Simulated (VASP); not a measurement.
# LaAs (zincblende): a PBEsol relaxation of cell and atoms in VASP

INCAR

```
GGA = PS
ISIF = 3
NSW = 40
NELM = 120
PREC = Accurate
NBANDS = 15
IBRION = 2
SIGMA = 0.02
EDIFF = 1E-7
ISMEAR = -1
LASPH = .TRUE.
LREAL = .FALSE.
ENCUT = 600
EDIFFG = -5E-3
LCHARG = .FALSE.
LWAVE = .FALSE.
```

KPOINTS

```
KPOINTS created by Atomic Simulation Environment
0
Gamma
6 6 6
0 0 0
```

POSCAR

```
La As
 1.0000000000000000
     0.0000000000000000    3.4041788220137272    3.4041788220137272
     3.4041788220137272    0.0000000000000000    3.4041788220137272
     3.4041788220137272    3.4041788220137272   -0.0000000000000000
 La  As
   1   1
Cartesian
 -0.0000000000000000 -0.0000000000000000 -0.0000000000000000
  1.7020894110068634  1.7020894110068634  1.7020894110068634
```

VASP ran with the recommended PBE PAW datasets (16 valence electrons in the cell).

Command

```
mpirun -np 1 vasp_std
```

From OUTCAR

```
k-points           NKPTS =     16   k-points in BZ     NKDIM =     16   number of bands    NBANDS=     15

   NELECT =      16.0000    total number of electrons

   dimension x,y,z NGX =    40 NGY =   40 NGZ =   40
   dimension x,y,z NGXF=    80 NGYF=   80 NGZF=   80

  energy-cutoff  :      600.00
  volume of cell :       75.91
      direct lattice vectors                 reciprocal lattice vectors
     0.000000000  3.360612001  3.360612001    -0.148782424  0.148782424  0.148782424
     3.360612001  0.000000000  3.360612001     0.148782424 -0.148782424  0.148782424
     3.360612001  3.360612001  0.000000000     0.148782424  0.148782424 -0.148782424

 k-points in reciprocal lattice and weights: KPOINTS created by Atomic Simulation Env
   0.00000000  0.00000000  0.00000000       0.005
   0.16666667  0.00000000  0.00000000       0.037
   0.33333333  0.00000000  0.00000000       0.037
   0.50000000  0.00000000  0.00000000       0.019
   0.16666667  0.16666667  0.00000000       0.028
   0.33333333  0.16666667  0.00000000       0.111
   0.50000000  0.16666667  0.00000000       0.111
  -0.33333333  0.16666667  0.00000000       0.111
   ...

 E-fermi :   3.8867

 k-point     1 :       0.0000    0.0000    0.0000
  band No.  band energies     occupation
      1     -28.6364      2.00000
      2     -12.3019      2.00000
      3     -12.3019      2.00000
      4     -12.3019      2.00000
      5      -5.7345      2.00000
      6       2.1199      2.00000
      7       2.1199      2.00000
      8       2.1199      2.00000
      9       4.8603      0.00000
     10       6.1085      0.00000
     11       6.1085      0.00000
     12       6.1085      0.00000
     13       6.2832      0.00000
     14       6.2850      0.00000
     15       6.2851      0.00000

 k-point     2 :       0.1667    0.0000    0.0000
  band No.  band energies     occupation
      1     -28.6329      2.00000
      2     -12.3823      2.00000
      3     -12.3107      2.00000
      4     -12.3107      2.00000
      5      -5.5877      2.00000
      6       1.9268      2.00000
      7       2.2324      2.00000
      8       2.2324      2.00000
      9       5.3550      0.00000
     10       5.9383      0.00000
     11       5.9383      0.00000
     12       6.0869      0.00000
     13       6.2236      0.00000
     14       6.2236      0.00000
     15       6.2867      0.00000

 k-point     3 :       0.3333    0.0000    0.0000
  band No.  band energies     occupation
      1     -28.6261      2.00000
      2     -12.5346      2.00000
      3     -12.3283      2.00000
      4     -12.3283      2.00000
      5      -5.3181      2.00000
      6       1.9318      2.00000
      7       2.4306      2.00000
      8       2.4306      2.00000
      9       5.7124      0.00000
     10       5.8883      0.00000
     11       5.8883      0.00000
     12       6.0554      0.00000
     13       6.2294      0.00000
     14       6.2294      0.00000
     15       6.2901      0.00000

 k-point     4 :       0.5000    0.0000    0.0000
  band No.  band energies     occupation
      1     -28.6226      2.00000
      2     -12.6068      2.00000
      3     -12.3370      2.00000
      4     -12.3370      2.00000
      5      -5.1965      2.00000
      6       2.1245      2.00000
      7       2.5097      2.00000
      8       2.5097      2.00000
      9       5.7250      0.00000
     10       5.9468      0.00000
     11       5.9640      0.00000
     12       5.9640      0.00000
     13       6.2365      0.00000
     14       6.2365      0.00000
     15       6.2917      0.00000

 k-point     5 :       0.1667    0.1667    0.0000
  band No.  band energies     occupation
      1     -28.6318      2.00000
      2     -12.3887      2.00000
      3     -12.3237      2.00000
      4     -12.3237      2.00000
      5      -5.5383      2.00000
      6       1.7492      2.00000
      7       2.3512      2.00000
      8       2.3512      2.00000
      9       5.4055      0.00000
     10       5.6090      0.00000
     11       6.1260      0.00000
     12       6.1435      0.00000
     13       6.1435      0.00000
     14       6.2954      0.00000
     15       6.2994      0.00000

 k-point     6 :       0.3333    0.1667    0.0000
  band No.  band energies     occupation
      1     -28.6261      2.00000
      2     -12.5028      2.00000
      3     -12.3466      2.00000
      4     -12.3434      2.00000
      5      -5.3093      2.00000
      6       1.6870      2.00000
      7       2.5377      2.00000
      8       2.5925      2.00000
      9       5.2861      0.00000
     10       5.8460      0.00000
     11       6.0404      0.00000
     12       6.1301      0.00000
     13       6.1901      0.00000
     14       6.2609      0.00000
     15       6.3093      0.00000

 k-point     7 :       0.5000    0.1667    0.0000
  band No.  band energies     occupation
      1     -28.6215      2.00000
      2     -12.5886      2.00000
      3     -12.3751      2.00000
      4     -12.3500      2.00000
      5      -5.1415      2.00000
      6       2.0234      2.00000
      7       2.5292      2.00000
      8       2.6950      2.00000
      9       5.4046      0.00000
     10       5.9083      0.00000
     11       5.9880      0.00000
     12       6.0649      0.00000
     13       6.2143      0.00000
     14       6.2479      0.00000
     15       6.3137      0.00000

 k-point     8 :      -0.3333    0.1667    0.0000
  band No.  band energies     occupation
      1     -28.6226      2.00000
      2     -12.5657      2.00000
      3     -12.3812      2.00000
      4     -12.3371      2.00000
      5      -5.1824      2.00000
      6       2.0934      2.00000
      7       2.4051      2.00000
      8       2.5896      2.00000
      9       5.5944      0.00000
     10       5.7675      0.00000
     11       5.9903      0.00000
     12       6.0726      0.00000
     13       6.2242      0.00000
     14       6.2347      0.00000
     15       6.3190      0.00000

 k-point     9 :      -0.1667    0.1667    0.0000
  band No.  band energies     occupation
      1     -28.6284      2.00000
      2     -12.4636      2.00000
      3     -12.3497      2.00000
      4     -12.3174      2.00000
      5      -5.4001      2.00000
      6       1.8368      2.00000
      7       2.3631      2.00000
      8       2.4071      2.00000
      9       5.6671      0.00000
     10       5.6732      0.00000
     11       5.9247      0.00000
     12       6.1409      0.00000
     13       6.1902      0.00000
     14       6.2432      0.00000
     15       6.3165      0.00000

 k-point    10 :       0.3333    0.3333    0.0000
  band No.  band energies     occupation
      1     -28.6226      2.00000
      2     -12.5495      2.00000
      3     -12.3671      2.00000
      4     -12.3671      2.00000
      5      -5.1748      2.00000
      6       1.4227      2.00000
      7       2.9379      2.00000
      8       2.9379      2.00000
      9       4.8055      0.00000
     10       5.9516      0.00000
     11       6.0727      0.00000
     12       6.1686      0.00000
     13       6.1686      0.00000
     14       6.2946      0.00000
     15       6.3367      0.00000

 k-point    11 :       0.5000    0.3333    0.0000
  band No.  band energies     occupation
      1     -28.6192      2.00000
      2     -12.5957      2.00000
      3     -12.4024      2.00000
      4     -12.3757      2.00000
      5      -5.0481      2.00000
      6       1.5756      2.00000
      7       3.0345      2.00000
      8       3.1095      2.00000
      9       4.8448      0.00000
     10       5.9101      0.00000
     11       6.0332      0.00000
     12       6.1408      0.00000
     13       6.1723      0.00000
     14       6.2789      0.00000
     15       6.3464      0.00000

 k-point    12 :      -0.3333    0.3333    0.0000
  band No.  band energies     occupation
      1     -28.6192      2.00000
      2     -12.5801      2.00000
      3     -12.4347      2.00000
      4     -12.3609      2.00000
      5      -5.0471      2.00000
      6       2.0115      2.00000
      7       2.6506      2.00000
      8       2.9230      2.00000
      9       4.8952      0.00000
     10       5.8828      0.00000
     11       6.0107      0.00000
     12       6.1236      0.00000
     13       6.2056      0.00000
     14       6.2517      0.00000
     15       6.3509      0.00000

 k-point    13 :       0.5000    0.5000    0.0000
  band No.  band energies     occupation
      1     -28.6181      2.00000
      2     -12.6243      2.00000
      3     -12.3885      2.00000
      4     -12.3885      2.00000
      5      -5.0096      2.00000
      6       1.3674      2.00000
      7       3.3466      2.00000
      8       3.3466      2.00000
      9       4.7795      0.00000
     10       5.8929      0.00000
     11       6.0607      0.00000
     12       6.1397      0.00000
     13       6.1397      0.00000
     14       6.3001      0.00000
     15       6.3515      0.00000

 ...

  Total       -0.0001273     -0.0001273     -0.0001273      0.0000000      0.0000000     -0.0000000
  in kB       -0.0026878     -0.0026878     -0.0026878      0.0000000      0.0000000     -0.0000000
  external PRESSURE =      -0.0026878 kB  Pullay stress =       0.0000000 kB

 POSITION                                       TOTAL-FORCE (eV/Angst)
 -----------------------------------------------------------------------------------
      0.00000      0.00000      0.00000         0.000000      0.000000      0.000000
      1.68031      1.68031      1.68031        -0.000000     -0.000000      0.000000
 -----------------------------------------------------------------------------------
    total drift:                               -0.000000     -0.000000     -0.000000

  FREE ENERGIE OF THE ION-ELECTRON SYSTEM (eV)
  ---------------------------------------------------
  free  energy   TOTEN  =       -12.3932959040 eV

  energy  without entropy=      -12.3932959040  energy(sigma->0) =      -12.39329590
```

CONTCAR

```
La As
   1.00000000000000
     0.0000000000000000    3.3606120010869898    3.3606120010869898
     3.3606120010869898    0.0000000000000000    3.3606120010869898
     3.3606120010869898    3.3606120010869898    0.0000000000000000
  La              As
     1     1
Direct
     0.0000000000000000    0.0000000000000000    0.0000000000000000
     0.2500000000000000    0.2500000000000000    0.2500000000000000

  0.00000000E+00  0.00000000E+00  0.00000000E+00
  0.00000000E+00  0.00000000E+00  0.00000000E+00
```

```yaml
relaxed_cell_vector_lengths: 4.753, 4.753, 4.753 Å
relaxed_cell_volume: 75.91 Å³
```

The run was restarted once from its relaxed cell; OSZICAR and OUTCAR are the second run's.

The run (the restart alone) took about 58 s on one core of a shared host (Intel Xeon Platinum 8488C) and held 0.24 GiB at most.
